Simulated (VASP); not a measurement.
Given:

```yaml
crystal:
  lattice:
    - [0.00000, 1.78160, 1.78160]
    - [1.78160, 0.00000, 1.78160]
    - [1.78160, 1.78160, 0.00000]
  atoms:
    - { symbol: Cu, position: [0.00000, 0.00000, 0.00000] }
```

All values below come from PBEsol GGA, VASP's PBE PAW potentials (set 64) (plane waves; VASP). Numerical set-up: 480 eV cut-off, 22×22×22 Γ-centred mesh, first-order Methfessel-Paxton smearing of 0.10 eV, potentials Cu.

Each row applies one change to this cell, which was relaxed at other settings and keeps the small stress of the first row; at a fixed cut-off the stress holds a Pulay part, so it need not integrate to ΔE exactly. Stress is in GPa, positive when the cell is compressed.

```json
[
 {"change": "none", "ΔE (meV/atom)": "0.0", "σxx": "0.42", "σyy": "0.42", "σzz": "0.42", "largest shear component, with its sign (GPa)": "0.00", "largest force (eV/Å)": "0.000"},
 {"change": "biaxial strain of +0.5 % in the xy plane", "ΔE (meV/atom)": "0.0", "σxx": "-1.31", "σyy": "-1.31", "σzz": "-1.04", "largest shear component, with its sign (GPa)": "0.00", "largest force (eV/Å)": "0.000"},
 {"change": "biaxial strain of -0.5 % in the xy plane", "ΔE (meV/atom)": "1.3", "σxx": "2.28", "σyy": "2.28", "σzz": "1.93", "largest shear component, with its sign (GPa)": "0.00", "largest force (eV/Å)": "0.000"},
 {"change": "biaxial strain of +1.0 % in the xy plane", "ΔE (meV/atom)": "1.2", "σxx": "-2.93", "σyy": "-2.93", "σzz": "-2.44", "largest shear component, with its sign (GPa)": "0.00", "largest force (eV/Å)": "0.000"},
 {"change": "biaxial strain of -1.0 % in the xy plane", "ΔE (meV/atom)": "3.9", "σxx": "4.25", "σyy": "4.25", "σzz": "3.51", "largest shear component, with its sign (GPa)": "0.00", "largest force (eV/Å)": "0.000"},
 {"change": "biaxial strain of +1.5 % in the xy plane", "ΔE (meV/atom)": "?", "σxx": "?", "σyy": "?", "σzz": "?", "largest shear component, with its sign (GPa)": "?", "largest force (eV/Å)": "?"},
 {"change": "biaxial strain of -1.5 % in the xy plane", "ΔE (meV/atom)": "7.9", "σxx": "6.32", "σyy": "6.32", "σzz": "5.20", "largest shear component, with its sign (GPa)": "0.00", "largest force (eV/Å)": "0.000"},
 {"change": "biaxial strain of +2.0 % in the xy plane", "ΔE (meV/atom)": "6.9", "σxx": "-6.00", "σyy": "-6.00", "σzz": "-4.89", "largest shear component, with its sign (GPa)": "0.00", "largest force (eV/Å)": "0.000"},
 {"change": "biaxial strain of -2.0 % in the xy plane", "ΔE (meV/atom)": "13.4", "σxx": "8.51", "σyy": "8.51", "σzz": "6.98", "largest shear component, with its sign (GPa)": "0.00", "largest force (eV/Å)": "0.000"},
 {"change": "biaxial strain of +2.5 % in the xy plane", "ΔE (meV/atom)": "11.5", "σxx": "-7.40", "σyy": "-7.40", "σzz": "-6.01", "largest shear component, with its sign (GPa)": "0.00", "largest force (eV/Å)": "0.000"},
 {"change": "biaxial strain of -2.5 % in the xy plane", "ΔE (meV/atom)": "20.4", "σxx": "10.82", "σyy": "10.82", "σzz": "8.85", "largest shear component, with its sign (GPa)": "0.00", "largest force (eV/Å)": "0.000"},
 {"change": "biaxial strain of +3.0 % in the xy plane", "ΔE (meV/atom)": "17.0", "σxx": "-8.69", "σyy": "-8.69", "σzz": "-7.12", "largest shear component, with its sign (GPa)": "0.00", "largest force (eV/Å)": "0.000"},
 {"change": "biaxial strain of -3.0 % in the xy plane", "ΔE (meV/atom)": "?", "σxx": "?", "σyy": "?", "σzz": "?", "largest shear component, with its sign (GPa)": "?", "largest force (eV/Å)": "?"}
]
```

Question: Complete the blanks.

Answer: 
- biaxial strain of -3.0 % in the xy plane, ΔE (meV/atom): 28.9
- biaxial strain of -3.0 % in the xy plane, σxx: 13.22
- biaxial strain of -3.0 % in the xy plane, σyy: 13.22
- biaxial strain of -3.0 % in the xy plane, σzz: 10.84
- biaxial strain of -3.0 % in the xy plane, largest shear component, with its sign (GPa): 0.00
- biaxial strain of -3.0 % in the xy plane, largest force (eV/Å): 0.000
- biaxial strain of +1.5 % in the xy plane, ΔE (meV/atom): 3.5
- biaxial strain of +1.5 % in the xy plane, σxx: -4.49
- biaxial strain of +1.5 % in the xy plane, σyy: -4.49
- biaxial strain of +1.5 % in the xy plane, σzz: -3.72
- biaxial strain of +1.5 % in the xy plane, largest shear component, with its sign (GPa): 0.00
- biaxial strain of +1.5 % in the xy plane, largest force (eV/Å): 0.000

Failed runs are left out, and for metals the shear rows, which the mesh's noise covers.

The compound is Cu in the fcc structure.
